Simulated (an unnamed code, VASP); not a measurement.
# Cross-check of GeSe2 between VASP and the unnamed code

Aim: how closely do two programs agree when they are given the same cell, functional and k mesh? The cell is taken from a series of runs on this material, whose earlier steps may have relaxed, scaled, displaced or heated it; both programs get it as it stands.

Main program and level: unnamed code; plane waves, with VASP 6.6.1 beside it; PBE.

## (1) The structure

The cell holds 3 atoms: 1 Ge and 2 Se. Its edges and angles: a = 3.675 Å, b = 3.570 Å, c = 30.460 Å, α = 90.0°, β = 90.0°, γ = 121.0°. Vacuum lies along c.

Structure file:

```cif
data_structure
_symmetry_space_group_name_H-M 'P 1'
_symmetry_Int_Tables_number 1
_cell_length_a 3.6755
_cell_length_b 3.5700
_cell_length_c 30.4600
_cell_angle_alpha 90.000
_cell_angle_beta 90.000
_cell_angle_gamma 120.982
_cell_volume 342.66
loop_
_atom_site_label
_atom_site_type_symbol
_atom_site_fract_x
_atom_site_fract_y
_atom_site_fract_z
_atom_site_occupancy
Ge1 Ge 0.33309 0.66618 0.32830 1
Se2 Se 0.66679 0.33358 0.38330 1
Se3 Se 0.66679 0.33358 0.27330 1
```

## (2) the unnamed code: zone-centre phonons, PBE

The unnamed code runs on its PAW soft_1 files.

Second derivatives magnify differences that forces hide, and they need a tight electronic threshold.

input.yaml reads:

```yaml
crystal:
  lattice:
    - [3.6754982152, 0.0, 0.0]
    - [-1.8377491076, 3.0606488711, 0.0]
    - [0.0, 0.0, 30.46]
  atoms:
    - { symbol: Ge, position: [0.3330889284, 0.6661778569, 0.3282994091] }
    - { symbol: Se, position: [0.6667888692, 0.3335777383, 0.383295919] }
    - { symbol: Se, position: [0.6667888692, 0.3335777383, 0.2733028991] }
  periodic: [true, true, false]
kpoints:
  mp_grid: { grid: [15, 15, 1] }
hamiltonian:
  xc: pbe
  pseudopotentials: { kind: paw, paw: { folder: soft_1 } }
scf:
  occupations: { method: methfessel_paxton, width: 0.2 }
output:
  eigenvalues: true
phonons:
  method: dfpt
```

Run with:

```
> dft run input.yaml --threads 4 --pin off --max-ram 16384MiB --backend cpu --events-out ev --progress --plain --runs-dir out
```

Numbers of over 12 decimals in the logs are rounded to 6 here.

The program printed:

```text
Warning: crystal.symmetry: narrowed to the stabiliser of the run's FFT grids — unitary ops 4 → 2. A phonons.method: dfpt run fills in the rows of the dynamical matrix that it does not solve by its symmetry operations, which is exact only for operations that map its FFT grids onto themselves: filled in by any other, the frequencies could depend on the order in which like atoms are typed, or, by more than the grids' own error, on where the crystal sits among the grids' points. Excluded: 2 operations. The run can therefore solve more perturbations, solve them on more k-points, or both, and cost more. [rest of the remark cut]
Engine: dft, aarch64-unknown-linux-gnu
Pseudopotentials: kind: paw
Pseudopotential: Ge, paw, valence charge 14, recommended cutoff 420 eV (normal), soft_1/Ge.paw
Pseudopotential: Se, paw, valence charge 16, recommended cutoff 420 eV (normal), soft_1/Se.paw
Functional definition: PBE
  parameter kappa = 0.804
  parameter beta = 0.066725
  exchange = pbe_x(kappa = kappa, mu = beta*pi^2/3)
  correlation = pbe_c(beta = beta)
Crystal: 3 atoms, lattice volume = 342.657 Å³
Basis set: ecut = 420 eV, 6617 PW (Γ), exchange–correlation on 60×60×432 points (8 copies of the dense FFT grid, shifted against one another)
Bands: 28, of which v1, the nominal top of the filled ones, is band 23 counted from 1 (22 counted from 0)
Symmetry: 4 space group operations
k-points: 64 of 225 (irreducible under 2 space group operations, time reversal used)
Non-local potential: Ge, projectors of the file, l = 0: 2, l = 1: 2, l = 2: 3, l = 3: 1
Non-local potential: Se, projectors of the file, l = 0: 2, l = 1: 2, l = 2: 3, l = 3: 1
PAW form: soft (Blöchl's): semilocal exchange-correlation on the pseudo side does not see the compensation charge
PAW one-centre angular grid: Ge, 590 points (default); XC on 64 Gauss nodes
PAW one-centre angular grid: Se, 590 points (default); XC on 64 Gauss nodes
Initial density: superposition of atomic densities (neutral atoms: chi_scale 0, normalization atom)
Initial wavefunctions: pseudopotential atomic-orbital guess
Functional: x = pbe(κ = 0.804, μ = 0.219515), c = pbe(β = 0.066725)
iter 1 solved again at ethr=1.38e-3 eV; its pass at ethr=3.10e-3 eV (dr2=6.36e-1 eV) is discarded
SCF iter   1: F=—  HF=-15232.792415 eV  |F-HF|=—  |Δ(HF+E_count)|=         —  Δρ=1.29e-2  dr2=6.39e-1  ethr=1.38e-3  ⟨swp⟩=1.4  Hψ=12642  notcnv=0
preconditioner: auto → LDOS  [metal: Δε(μ)=0.052 eV  Ē_g=9.579 eV  σ=0.200 eV  W_gap=0.22  n_scr=18 (ndim 8)  ℏωp=8.0 eV  f_vac=0.764  D(μ)=1.59/eV (n_scr^D=8)  β→1.0]
SCF iter   2: F=—  HF=-15232.653942 eV  |F-HF|=—  |Δ(HF+E_count)|=   1.38e-1  S|Δr|=    0.00e0  Δρ=3.72e-3  dr2=4.55e-2  ethr=1.38e-3  ⟨swp⟩=3.1  Hψ=3312  notcnv=0
SCF iter   3: F=—  HF=-15232.647100 eV  |F-HF|=—  |Δ(HF+E_count)|=   6.84e-3  S|Δr|=    0.00e0  Δρ=1.15e-3  dr2=7.83e-3  ethr=9.88e-5  ⟨swp⟩=3.2  Hψ=4556  notcnv=0  defer=12
SCF iter   4: F=—  HF=-15232.642890 eV  |F-HF|=—  |Δ(HF+E_count)|=   4.21e-3  S|Δr|=    0.00e0  Δρ=2.84e-4  dr2=3.41e-4  ethr=1.70e-5  ⟨swp⟩=3.7  Hψ=4132  notcnv=0  defer=12
SCF iter   5: F=—  HF=-15232.642802 eV  |F-HF|=—  |Δ(HF+E_count)|=   8.83e-5  S|Δr|=    0.00e0  Δρ=7.32e-5  dr2=3.29e-5  ethr=7.41e-7  ⟨swp⟩=2.4  Hψ=2697  notcnv=0  defer=12
SCF iter   6: F=—  HF=-15232.642799 eV  |F-HF|=—  |Δ(HF+E_count)|=   3.12e-6  S|Δr|=    0.00e0  Δρ=2.60e-5  dr2=4.72e-6  ethr=7.16e-8  ⟨swp⟩=3.0  Hψ=3005  notcnv=0  defer=12
SCF iter   7: F=—  HF=-15232.642799 eV  |F-HF|=—  |Δ(HF+E_count)|=   1.47e-7  S|Δr|=    0.00e0  Δρ=7.06e-6  dr2=2.06e-7  ethr=1.03e-8  ⟨swp⟩=2.6  Hψ=2568  notcnv=0  defer=12
SCF iter   8: F=—  HF=-15232.642837 eV  |F-HF|=—  |Δ(HF+E_count)|=   3.79e-5  S|Δr|=    0.00e0  Δρ=2.11e-6  dr2=3.54e-8  ethr=4.47e-10  ⟨swp⟩=3.0  Hψ=3804  notcnv=0  defer=12
SCF iter   9: F=—  HF=-15232.642837 eV  |F-HF|=—  |Δ(HF+E_count)|=   6.33e-9  S|Δr|=    0.00e0  Δρ=4.62e-7  dr2=5.05e-10  ethr=7.69e-11  ⟨swp⟩=2.9  Hψ=3653  notcnv=0  defer=12
SCF iter  10: F=—  HF=-15232.642837 eV  |F-HF|=—  |Δ(HF+E_count)|=   4.07e-9  S|Δr|=    0.00e0  Δρ=1.04e-7  dr2=3.49e-11  ethr=1.10e-12  ⟨swp⟩=3.1  Hψ=3808  notcnv=0  defer=12
SCF iter  11: F=-15232.642837 eV  HF=-15232.642837 eV  |F-HF|=3.46e-11  |Δ(HF+E_count)|=  4.24e-10  S|Δr|=    0.00e0  Δρ=1.91e-8  dr2=1.29e-12  ethr=1.00e-12  ⟨swp⟩=13.2  Hψ=11327  notcnv=0
SCF 1 converged in 11 iterations: F = -15232.642837 eV  dr2 = 1.29e-12
  greatest PAW one-centre occupation: 1.000 electrons in one spin orbital (limit 2), on the Se atom at site 2 (counted from 0), in its partial waves of l = 2
DFPT response loops at Γ: preconditioner auto → none (partly filled bands, converged f_vac=0.766); β = 0.50; Broyden in place of MSR1
SCF converged after 11 iterations
Stability not checked: this state was not tested for a lower state beside it, because cold or Methfessel-Paxton smearing, or corrected tetrahedra, fill the levels in a way that the test cannot read (fill_not_monotonic; see scf.lower_state_search)
Free energy (F): -15232.642837 eV
Harris-Foulkes:  -15232.642837 eV  (|F-HF|=3.46e-11)
Internal energy: -15232.650975 eV  (E = F + TS)
E sigma→0 (E₀):  -15232.644871 eV
Entropy (-TS):   0.008138 eV (2.713 meV/atom)
Fermi energy:    -5.701984 eV
Step filling:    the computed levels leave a gap of 0.0052 eV = 0.0 smearing widths at the electron count; against every level under it full and every level over it empty, smearing changes F+E_penalty+E_count by +1.100 meV and its σ→0 estimate by -0.934 meV
--- Per-component energies (eV) ---
  E_band       = -1545.057543
  E_kinetic    = 310.377601
  E_local      = -108108.343235  (includes V_loc(G=0)·N_el)
  E_nonlocal   = -490.610186
  E_hartree    = 53827.346588
  E_xc         = -239.532107
  E_vxc        = -242.709855  (∫ρ·V_xc dr)
  E_paw        = -6273.792799  (= ΣΔE_a)
  E_vpaw       = -668.464315  (= ΣTr[D̂ρ^β])
  E_aug_tail   = -0.000723  (compensation charges beyond the density's cutoff)
  E_ewald      = 45741.903886
  E_smearing   = 0.008138  (= −TS)
  E_closure    = -0.000000  (closes the sum)
  Σ components = -15232.642837   (vs F -15232.642837, Δ=0.00e0)
--- Band table (eV; the first three rows and the last of 64) ---
  k-point 0: bands = [... 19 lower, -6.3758, -6.1746, -5.3338, -5.2620, -5.1489, -2.0905, -1.8127 (-1.8127°), -1.7065, ... 1 higher]
  k-point 1: bands = [... 19 lower, -6.7909, -6.4978, -5.5036, -5.3947, -4.8368, -1.9644, -1.9089 (-1.9089°), -1.5280, ... 1 higher]
  k-point 2: bands = [... 19 lower, -7.5946, -6.8032, -6.2411, -5.5585, -4.5313, -2.2128, -1.6744 (-1.6744°), -1.0298, ... 1 higher]
  k-point 63: bands = [... 19 lower, -9.4233, -9.1955, -7.3134, -6.2176, -5.0579, -2.6169, -0.8074, -0.3977, ... 1 higher]
  ° read free of the cell's end (the report's vacuum.weakly_bound_levels)
--- Phonons (Γ-DFPT): 9 representative perturbations + reference, on 64 of 225 k-points (Σ response iterations 32) ---
  ASR residual: 8.955e-5 → 0.000e0 eV/Å²; symmetrization residual: 8.811e-6 eV/Å²
  The last average, over the group as it would stand without the narrowing to the FFT grids, took up to 6.455e-5 eV/Å² of the zone centre's force constants
  ASR residual per site (eV/Å²): 8.96e-5 6.52e-5 5.21e-5
  Γ frequencies (cm⁻¹): -103.05 -99.87 0.00 0.00 0.00 114.12 127.35 170.87 186.15
  non-analytic LO–TO correction: not included (Born effective charges unavailable; polar crystals: no LO–TO splitting at Γ)
```

It took 3 min on 4 threads of Arm Neoverse V1, shared host; peak memory 2.3 GiB.

Reading the cycles: dr2 is the Hartree energy of the density residual (eV), the measure of convergence; HF is the Harris–Foulkes estimate of the energy, which meets the free energy F at convergence.

[end of part 1 of 2]

[Lines on the potential files, build, host, timing and source positions are cut from VASP's logs without a mark.]

[Logs are printed without paths, hosts, clocks, repeated set-up lines and the standing remarks that a program may print on its own settings, such as how far it seeks lower states.]

[Hosts, paths, dates, database ids (printed as entryN), source tags and the programs' standing remarks are cut or masked in the printed files.]

[VASP runs that did not converge can be left out without a line of their own.]
